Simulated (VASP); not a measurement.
```
K2S
1.0
    0.00000     3.74168     3.74168
    3.74168     0.00000     3.74168
    3.74168     3.74168     0.00000
K S
2 1
Cartesian
  1.87084   1.87084   1.87084
  5.61252   5.61252   5.61252
  0.00000   0.00000   0.00000
```

Calculation: PBEsol GGA, VASP's PBE PAW potentials (set 64) (plane waves; VASP 6.6.1). Numerical set-up: 300 eV cut-off, 6×6×6 Γ-centred mesh, Fermi-Dirac smearing of 0.010 eV, potentials K_sv S.

At this cut-off the stress carries a Pulay error, which pulls relaxed volumes low.

Give the stress tensor in GPa (positive for a compressed cell).

```
-1.17   0.00   0.00
 0.00  -1.17   0.00
 0.00   0.00  -1.17
```
The pressure is its mean diagonal, -1.17 GPa.

The structure is a typed K2S crystal. The cell was not relaxed at this level.
